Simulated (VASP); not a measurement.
Level of theory: PBEsol GGA, VASP's PBE PAW potentials (set 64) (plane waves; VASP 6.6.1).

VASP ran on this input.

File KPOINTS:
```
kpoints
0
G
  8 8 5
```

**INCAR**
```
ALGO = Normal
EDIFF = 1E-8
ENCUT = 400
GGA = PS
IBRION = 8
ISMEAR = 0
LASPH = .True.
LCHARG = .False.
LEPSILON = .True.
LMAXMIX = 4
LREAL = .False.
LWAVE = .False.
NELM = 100
NSW = 1
PREC = Accurate
SIGMA = 0.01
SYSTEM = ZrS2
```

POSCAR:
```
ZrS2
1
    1.8147401680    -3.1432221951    -0.0000000000
    1.8147401680     3.1432221951     0.0000000000
    0.0000000000     0.0000000000     5.8679848074
Zr S
1 2
Direct
  0.0000000000   0.0000000000   0.0000000000
  0.3333330000   0.6666670000   0.2475190258
  0.6666670000   0.3333330000   0.7524809742
```

POTCAR, in this order: Zr_sv S (PBE.64 set). Program: vasp_std.

The resulting files:

OSZICAR:
```
...
RMM:  26    -0.992071617378E+00   -0.40835E-06   -0.24906E-07  1173   0.144E-04    0.712E-06
 Linear response DOF=           4
 Linear response progress:
  Degree of freedom:   1/  4
       N       E                     dE             d eps       ncg     rms          rms(c)
RMM:   1    -0.723881082476E+00   -0.72388E+00    0.29316E+00  3398   0.162E+01
RMM:   2    -0.669883339158E+00    0.53998E-01   -0.19350E-01  4633   0.304E+00    0.233E-01
RMM:   3    -0.672304575750E+00   -0.24212E-02   -0.40394E-02  5507   0.955E-01    0.994E-02
RMM:   4    -0.674880821712E+00   -0.25762E-02   -0.10381E-02  6964   0.364E-01    0.548E-02
RMM:   5    -0.675147725623E+00   -0.26690E-03   -0.41624E-04  7107   0.103E-01    0.249E-02
RMM:   6    -0.675107202160E+00    0.40523E-04   -0.12777E-04  7181   0.567E-02    0.396E-03
RMM:   7    -0.675081444554E+00    0.25758E-04   -0.45915E-05  7536   0.294E-02    0.236E-03
RMM:   8    -0.675083851397E+00   -0.24068E-05   -0.22746E-05  7703   0.168E-02    0.134E-03
RMM:   9    -0.675095609402E+00   -0.11758E-04   -0.14890E-05  7559   0.115E-02    0.241E-04
RMM:  10    -0.675096750200E+00   -0.11408E-05   -0.90554E-06  7906   0.817E-03    0.222E-04
RMM:  11    -0.675096192699E+00    0.55750E-06   -0.81763E-06  7937   0.637E-03    0.356E-04
RMM:  12    -0.675098283312E+00   -0.20906E-05   -0.55285E-06  7580   0.519E-03    0.277E-04
RMM:  13    -0.675099581090E+00   -0.12978E-05   -0.51969E-06  7982   0.432E-03    0.324E-04
RMM:  14    -0.675100440463E+00   -0.85937E-06   -0.32802E-06  7886   0.367E-03    0.331E-04
 Linear response progress:
  Degree of freedom:   2/  4
       N       E                     dE             d eps       ncg     rms          rms(c)
RMM:   1    -0.808552348503E+00   -0.80855E+00    0.30692E+00  1461   0.166E+01
RMM:   2    -0.757732645711E+00    0.50820E-01   -0.18486E-01  2049   0.288E+00    0.249E-01
RMM:   3    -0.760609323142E+00   -0.28767E-02   -0.49718E-02  2471   0.961E-01    0.115E-01
RMM:   4    -0.764137055987E+00   -0.35277E-02   -0.13553E-02  2814   0.360E-01    0.856E-02
RMM:   5    -0.764490239346E+00   -0.35318E-03   -0.28646E-04  2908   0.891E-02    0.527E-02
RMM:   6    -0.764615897410E+00   -0.12566E-03   -0.80606E-05  2673   0.557E-02    0.614E-03
RMM:   7    -0.764575652433E+00    0.40245E-04   -0.26135E-05  3049   0.221E-02    0.211E-03
RMM:   8    -0.764547368130E+00    0.28284E-04   -0.10150E-05  3259   0.125E-02    0.173E-03
RMM:   9    -0.764556048496E+00   -0.86804E-05   -0.91793E-06  3134   0.693E-03    0.811E-04
RMM:  10    -0.764554290548E+00    0.17579E-05   -0.71303E-06  3349   0.436E-03    0.244E-04
RMM:  11    -0.764554657338E+00   -0.36679E-06   -0.10739E-05  3395   0.295E-03    0.100E-04
RMM:  12    -0.764552521075E+00    0.21363E-05    0.37022E-06  3216   0.224E-03    0.973E-05
RMM:  13    -0.764551474900E+00    0.10462E-05   -0.19157E-06  3298   0.178E-03    0.450E-05
RMM:  14    -0.764551494194E+00   -0.19293E-07    0.17734E-06  3374   0.144E-03    0.995E-05
RMM:  15    -0.764551719871E+00   -0.22568E-06   -0.19713E-06  3393   0.119E-03    0.156E-04
RMM:  16    -0.764551850975E+00   -0.13110E-06   -0.20820E-07  3232   0.101E-03    0.197E-04
RMM:  17    -0.764551333956E+00    0.51702E-06   -0.14448E-06  3108   0.890E-04    0.187E-04
RMM:  18    -0.764550688306E+00    0.64565E-06   -0.58675E-07  3013   0.787E-04    0.165E-04
RMM:  19    -0.764551077515E+00   -0.38921E-06   -0.11422E-06  2935   0.683E-04    0.218E-04
RMM:  20    -0.764550687519E+00    0.39000E-06   -0.18621E-06  2946   0.606E-04    0.211E-04
RMM:  21    -0.764550614830E+00    0.72689E-07   -0.14306E-06  3289   0.528E-04    0.224E-04
RMM:  22    -0.764550600177E+00    0.14654E-07   -0.13470E-06  3329   0.467E-04    0.241E-04
 Linear response progress:
  Degree of freedom:   3/  4
       N       E                     dE             d eps       ncg     rms          rms(c)
RMM:   1    -0.116194508146E+00   -0.11619E+00   -0.12414E-01 13102   0.198E+00
RMM:   2    -0.103362393006E+00    0.12832E-01   -0.13793E-02 10291   0.600E-01    0.137E-01
RMM:   3    -0.103923480104E+00   -0.56109E-03   -0.14814E-03 10918   0.198E-01    0.724E-02
RMM:   4    -0.104511405048E+00   -0.58792E-03   -0.43915E-04 10909   0.112E-01    0.181E-02
RMM:   5    -0.104501713080E+00    0.96920E-05   -0.30568E-05 12682   0.471E-02    0.127E-02
RMM:   6    -0.104512108342E+00   -0.10395E-04   -0.13853E-04 12873   0.199E-02    0.444E-03
RMM:   7    -0.104531098848E+00   -0.18991E-04   -0.25565E-05 12909   0.891E-03    0.279E-03
RMM:   8    -0.104543083939E+00   -0.11985E-04   -0.15041E-05 12814   0.466E-03    0.503E-04
RMM:   9    -0.104538786913E+00    0.42970E-05    0.17721E-06 13170   0.223E-03    0.461E-04
RMM:  10    -0.104540516014E+00   -0.17291E-05   -0.11513E-05 13403   0.116E-03    0.136E-04
RMM:  11    -0.104541112216E+00   -0.59620E-06    0.27931E-07 13951   0.595E-04    0.525E-05
RMM:  12    -0.104541034576E+00    0.77640E-07   -0.21368E-06 14043   0.289E-04    0.211E-05
RMM:  13    -0.104541155951E+00   -0.12138E-06   -0.64406E-07 14414   0.161E-04    0.679E-06
RMM:  14    -0.104541170773E+00   -0.14821E-07   -0.62687E-07 14384   0.101E-04    0.315E-06
RMM:  15    -0.104541198178E+00   -0.27405E-07   -0.26691E-07 14400   0.722E-05    0.196E-06
RMM:  16    -0.104541196915E+00    0.12633E-08   -0.29304E-07 14009   0.582E-05    0.593E-07
RMM:  17    -0.104541197543E+00   -0.62893E-09   -0.16671E-07 13597   0.509E-05    0.688E-07
RMM:  18    -0.104541198149E+00   -0.60592E-09   -0.16685E-07 13238   0.471E-05    0.347E-07
RMM:  19    -0.104541199655E+00   -0.15059E-08   -0.13109E-07 12392   0.449E-05    0.467E-07
RMM:  20    -0.104541198930E+00    0.72552E-09   -0.10938E-07 12103   0.438E-05    0.349E-07
RMM:  21    -0.104541202509E+00   -0.35792E-08   -0.11553E-07 12375   0.431E-05    0.591E-07
RMM:  22    -0.104541199174E+00    0.33347E-08   -0.97261E-08 11731   0.427E-05    0.478E-07
 Linear response progress:
  Degree of freedom:   4/  4
       N       E                     dE             d eps       ncg     rms          rms(c)
RMM:   1    -0.137075299403E+00   -0.13708E+00   -0.11651E-01  3153   0.196E+00
RMM:   2    -0.123291174417E+00    0.13784E-01   -0.11987E-02  2459   0.580E-01    0.239E-01
RMM:   3    -0.123603508098E+00   -0.31233E-03   -0.12896E-03  2529   0.193E-01    0.139E-01
RMM:   4    -0.123901983664E+00   -0.29848E-03   -0.33689E-04  2758   0.785E-02    0.527E-02
RMM:   5    -0.123994204132E+00   -0.92220E-04   -0.81873E-05  2949   0.374E-02    0.128E-02
RMM:   6    -0.123980120956E+00    0.14083E-04   -0.14063E-05  2996   0.159E-02    0.571E-03
RMM:   7    -0.123971961527E+00    0.81594E-05   -0.12241E-05  2969   0.791E-03    0.158E-03
RMM:   8    -0.123975497897E+00   -0.35364E-05   -0.29331E-05  3167   0.360E-03    0.598E-04
RMM:   9    -0.123976983980E+00   -0.14861E-05    0.17394E-06  3158   0.159E-03    0.363E-04
RMM:  10    -0.123977462647E+00   -0.47867E-06   -0.30771E-06  3094   0.904E-04    0.155E-04
RMM:  11    -0.123977297424E+00    0.16522E-06   -0.20656E-06  3291   0.431E-04    0.651E-05
RMM:  12    -0.123977335371E+00   -0.37947E-07   -0.22770E-06  3204   0.232E-04    0.392E-05
RMM:  13    -0.123977352848E+00   -0.17477E-07   -0.15572E-07  3269   0.122E-04    0.199E-05
RMM:  14    -0.123977386802E+00   -0.33954E-07   -0.66474E-07  3152   0.755E-05    0.899E-06
RMM:  15    -0.123977383109E+00    0.36937E-08   -0.17214E-07  3227   0.465E-05    0.110E-05
RMM:  16    -0.123977392827E+00   -0.97184E-08   -0.19908E-07  3036   0.354E-05    0.517E-06
RMM:  17    -0.123977394746E+00   -0.19188E-08   -0.96383E-08  3094   0.277E-05    0.162E-06
 Linear response finished
```

### OUTCAR
```
------------------------ aborting loop because EDIFF is reached ----------------------------------------

 HEAD OF MICROSCOPIC STATIC DIELECTRIC TENSOR (INDEPENDENT PARTICLE, excluding Hartree and local field effects)
 ------------------------------------------------------
          13.819531     0.000000     0.000000
           0.000000    13.819531    -0.000000
          -0.000000     0.000000     8.997950
 ------------------------------------------------------

 MACROSCOPIC STATIC DIELECTRIC TENSOR (including local field effects in DFT)
 ------------------------------------------------------
          13.005516     0.000000     0.000000
           0.000000    13.005517     0.000000
           0.000000     0.000000     5.992049
 ------------------------------------------------------

 PIEZOELECTRIC TENSOR (including local field effects)  for field in x, y, z        (e  Angst)
          XX          YY          ZZ          XY          YZ          ZX
  --------------------------------------------------------------------------------
  x     0.00000     0.00000     0.00000     0.00000     0.00000     0.00000
  y     0.00000     0.00000     0.00000     0.00000     0.00000     0.00000
  z     0.00000     0.00000     0.00000     0.00000     0.00000     0.00000

 PIEZOELECTRIC TENSOR (including local field effects)  for field in x, y, z        (C/m^2)
          XX          YY          ZZ          XY          YZ          ZX
  --------------------------------------------------------------------------------
  x     0.00000     0.00000     0.00000     0.00000     0.00000     0.00000
  y     0.00000     0.00000     0.00000     0.00000     0.00000     0.00000
  z     0.00000     0.00000     0.00000     0.00000     0.00000     0.00000

 BORN EFFECTIVE CHARGES (including local field effects) (in |e|, cummulative output)
 ---------------------------------------------------------------------------------
 ion    1
    1     7.30486     0.00000     0.00000
    2     0.00000     7.30486     0.00000
    3     0.00000     0.00000     1.97112
 ion    2
    1    -3.65243     0.00000     0.00000
    2     0.00000    -3.65243     0.00000
    3    -0.00000    -0.00000    -0.98556
 ion    3
    1    -3.65243     0.00000     0.00000
    2     0.00000    -3.65243     0.00000
    3    -0.00000     0.00000    -0.98556

   1 f  =    9.702315 THz    60.961446 2PiTHz  323.634408 cm-1    40.125535 meV
             X         Y         Z           dx          dy          dz
      0.000000  0.000000  0.000000    -0.000000    0.000000   -0.642492
      1.814740  1.047743  1.452438    -0.000000    0.000000    0.541850
      1.814740 -1.047743  4.415547     0.000000   -0.000000    0.541850

   2 f  =    9.390083 THz    58.999630 2PiTHz  313.219447 cm-1    38.834245 meV
             X         Y         Z           dx          dy          dz
      0.000000  0.000000  0.000000    -0.000000    0.000000   -0.000000
      1.814740  1.047743  1.452438    -0.000000    0.000000    0.707107
      1.814740 -1.047743  4.415547     0.000000   -0.000000   -0.707107

   3 f  =    7.518536 THz    47.240355 2PiTHz  250.791367 cm-1    31.094153 meV
             X         Y         Z           dx          dy          dz
      0.000000  0.000000  0.000000     0.000000    0.000000   -0.000000
      1.814740  1.047743  1.452438    -0.000000   -0.707107   -0.000000
      1.814740 -1.047743  4.415547     0.000000    0.707107   -0.000000

   4 f  =    7.518536 THz    47.240355 2PiTHz  250.791365 cm-1    31.094152 meV
             X         Y         Z           dx          dy          dz
      0.000000  0.000000  0.000000    -0.000000    0.000000   -0.000000
      1.814740  1.047743  1.452438     0.707107   -0.000000    0.000000
      1.814740 -1.047743  4.415547    -0.707107    0.000000   -0.000000

   5 f  =    4.742648 THz    29.798935 2PiTHz  158.197703 cm-1    19.614007 meV
             X         Y         Z           dx          dy          dz
      0.000000  0.000000  0.000000     0.000000   -0.648088   -0.000000
      1.814740  1.047743  1.452438    -0.000000    0.538508   -0.000000
      1.814740 -1.047743  4.415547    -0.000000    0.538508   -0.000000

   6 f  =    4.742648 THz    29.798935 2PiTHz  158.197702 cm-1    19.614006 meV
             X         Y         Z           dx          dy          dz
      0.000000  0.000000  0.000000     0.648088    0.000000   -0.000000
      1.814740  1.047743  1.452438    -0.538508   -0.000000   -0.000000
      1.814740 -1.047743  4.415547    -0.538508   -0.000000   -0.000000

   7 f/i=    0.000101 THz     0.000637 2PiTHz    0.003383 cm-1     0.000419 meV
             X         Y         Z           dx          dy          dz
      0.000000  0.000000  0.000000     0.000000   -0.000000    0.766292
      1.814740  1.047743  1.452438     0.000000   -0.000000    0.454311
      1.814740 -1.047743  4.415547     0.000000   -0.000000    0.454311

   8 f/i=    0.034690 THz     0.217962 2PiTHz    1.157123 cm-1     0.143465 meV
             X         Y         Z           dx          dy          dz
      0.000000  0.000000  0.000000    -0.761565    0.000157    0.000000
      1.814740  1.047743  1.452438    -0.458267    0.000094    0.000000
      1.814740 -1.047743  4.415547    -0.458267    0.000094    0.000000

   9 f/i=    0.034690 THz     0.217962 2PiTHz    1.157123 cm-1     0.143465 meV
             X         Y         Z           dx          dy          dz
      0.000000  0.000000  0.000000     0.000157    0.761565    0.000000
      1.814740  1.047743  1.452438     0.000094    0.458267    0.000000
      1.814740 -1.047743  4.415547     0.000094    0.458267    0.000000

 MACROSCOPIC STATIC DIELECTRIC TENSOR IONIC CONTRIBUTION
 ------------------------------------------------------
          41.304944    -0.000000     0.000000
          -0.000000    41.304945    -0.000000
           0.000000    -0.000000     0.724074
 ------------------------------------------------------

 ELASTIC MODULI CONTR FROM IONIC RELAXATION (kBar)
 Direction    XX          YY          ZZ          XY          YZ          ZX
 --------------------------------------------------------------------------------
 XX        -501.3521   -319.3394   -651.8156      0.0000   -264.7804      0.0000
...
```
(Selected blocks of OUTCAR.)

The dielectric response may not be converged in the k-mesh; for small gaps it tends to come out too large. Tensors are in the Cartesian frame of the cell as typed. Without a dispersion term in the relaxation, distances and binding between the weakly bound layers, chains or molecules are unreliable, and so is what depends on them.

The compound is ZrS2 in the 1T layered structure. It was relaxed first.
